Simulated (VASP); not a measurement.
Ca2Si3H2Ir3W3Cl2 (an interface model), 15 atoms in the cell. The cell holds a interface, 15 atoms: a = 7.344 Å, b = 3.663 Å, c = 9.253 Å, α = 92.22°, β = 93.83°, γ = 85.59°. The cell was built by a generator and needn't be a form met in nature.

```yaml
Program: VASP 6.6.1
Task: single point
Functional: PBE
Potentials_or_basis: VASP PAW PBE potentials, release 64 (Cl, H, Ca_sv, W_sv, Ir, Si)
Cutoff: 520 eV
k_mesh: 2 × 4 × 2
Occupations: gaussian, width 0.1 eV
Spin: no spin polarisation
Dipole_correction: no
Further_INCAR_settings: LREAL = Auto; ALGO = Fast; EDIFF = 1e-06; NBANDS = 72
```

Potentials or basis: VASP PAW PBE potentials, release 64 (Cl, H, Ca_sv, W_sv, Ir, Si).

Launch:

```bash
$ cat potpaw_PBE.64/Cl/POTCAR potpaw_PBE.64/H/POTCAR potpaw_PBE.64/Ca_sv/POTCAR potpaw_PBE.64/W_sv/POTCAR potpaw_PBE.64/Ir/POTCAR potpaw_PBE.64/Si/POTCAR > POTCAR
$ mpirun -np 1 vasp_std > vasp.out
```

Hardware: 1 thread of Intel(R) Xeon(R) Platinum 8488C (Sapphire Rapids), on a shared host.

Problem. How long does it take, and how much memory?

Solution. Wall time 8.4 min on 1 thread of Intel(R) Xeon(R) Platinum 8488C (Sapphire Rapids), with other jobs on the host, peak memory 0.42 GiB. Counts: scf iterations 26, k points 12.
